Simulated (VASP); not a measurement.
Output of a VASP run:

OSZICAR:
```
       N       E                     dE             d eps       ncg     rms          rms(c)
DAV:   1     0.700156703871E+03    0.70016E+03   -0.32610E+04  3057   0.326E+03
DAV:   2     0.949147814496E+02   -0.60524E+03   -0.58865E+03  2580   0.849E+02
DAV:   3    -0.295922336043E+02   -0.12451E+03   -0.12220E+03  2820   0.217E+02
DAV:   4    -0.380412440954E+02   -0.84490E+01   -0.84073E+01  3141   0.628E+01
DAV:   5    -0.382500775105E+02   -0.20883E+00   -0.20854E+00  3136   0.107E+01    0.144E+01
DAV:   6    -0.366072668611E+02    0.16428E+01   -0.55664E+00  3337   0.536E+01    0.988E+00
DAV:   7    -0.364933127135E+02    0.11395E+00   -0.35032E+00  3186   0.138E+01    0.466E+00
DAV:   8    -0.364708362200E+02    0.22476E-01   -0.17447E-01  3136   0.263E+00    0.167E+00
DAV:   9    -0.364617606094E+02    0.90756E-02   -0.34055E-02  3530   0.197E+00    0.196E-01
DAV:  10    -0.364615824443E+02    0.17817E-03   -0.53728E-03  3210   0.781E-01    0.126E-01
DAV:  11    -0.364616590555E+02   -0.76611E-04   -0.74845E-04  3205   0.235E-01    0.716E-02
DAV:  12    -0.364616786955E+02   -0.19640E-04   -0.70639E-05  3079   0.126E-01    0.208E-02
DAV:  13    -0.364616848975E+02   -0.62021E-05   -0.28928E-05  2724   0.362E-02    0.966E-03
DAV:  14    -0.364616851509E+02   -0.25336E-06   -0.16325E-06  1929   0.120E-02
   1 F= -.19782439E+02 E0= -.19782439E+02  d E =-.197824E+02
```

### OUTCAR
```
------------------------ aborting loop because EDIFF is reached ----------------------------------------
  FORCE on cell =-STRESS in cart. coord.  units (eV):
  Direction    XX          YY          ZZ          XY          YZ          ZX
  --------------------------------------------------------------------------------------
  Total       16.6372565     16.6372565     16.6662279      0.0000000      0.0000000      0.0000000
  in kB      199.4965017    199.4965017    199.8438957      0.0000000      0.0000000      0.0000000
  external PRESSURE =      -0.3877003 kB  Pullay stress =     200.0000000 kB
  volume of cell :      133.62
      direct lattice vectors                 reciprocal lattice vectors
    -2.568071890  2.568071890  5.065037496     0.000000000  0.194698599  0.098715952
     2.568071890 -2.568071890  5.065037496     0.194698599  0.000000000  0.098715952
     2.568071890  2.568071890 -5.065037496     0.194698599  0.194698599  0.000000000
  FREE ENERGIE OF THE ION-ELECTRON SYSTEM (eV)
  ---------------------------------------------------
  free  energy   TOTEN  =       -36.4616851509 eV

  energy  without entropy=      -36.4616851509  energy(sigma->0) =      -36.46168515
  enthalpy is  TOTEN    =       -19.7824387884 eV   P V=       16.6792463625

 reached required accuracy - stopping structural energy minimisation
```
(Selected blocks of OUTCAR.)

**POSCAR**
```
ZnGeP2
1
   -2.5680718899     2.5680718899     5.0650374960
    2.5680718899    -2.5680718899     5.0650374960
    2.5680718899     2.5680718899    -5.0650374960
Zn Ge P
2 2 4
Direct
  1.0000000000   0.0000000000   1.0000000000
  0.7500000000   0.2500000000   0.5000000000
  0.5000000000   0.5000000000   1.0000000000
  0.2500000000   0.7500000000   0.5000000000
  0.8750000000   0.8765753666   0.5015753666
  0.1234246334   0.6250000000   0.9984246334
  0.3750000000   0.3734246334   0.4984246334
  0.6265753666   0.1250000000   0.0015753666
```

Problem. Reconstruct the remaining input files.

Solution. Several could match; the one computed here: the input of the run itself, PBEsol GGA, plane waves, VASP's PBE PAW potentials (set 64).

**KPOINTS**
```
Automatic
0
gamma
6 6 6
0 0 0
```

### INCAR
```
ISMEAR  =  0
ALGO  =  Normal
LCHARG  =  .FALSE.
LREAL  =  .FALSE.
ENCUT  =  500   ! plane-wave cut-off (eV)
IBRION  =  2
LASPH  =  .TRUE.
PSTRESS  =  200   ! kbar
SYSTEM  =  ZnGeP2
LWAVE  =  .FALSE.
SIGMA  =  0.05   ! width (eV)
GGA  =  PS   ! PBEsol
ISIF  =  3
EDIFF  =  1E-6   ! SCF stop (eV)
LMAXMIX  =  4
PREC  =  Accurate
EDIFFG  =  -0.02   ! ionic stop
NSW  =  40
NELM  =  100
```

POTCAR, in this order: Zn Ge_d P (PBE.64 set). Program: vasp_std.

The compound is ZnGeP2 in the chalcopyrite structure. It was relaxed first under an external pressure of 20 GPa.
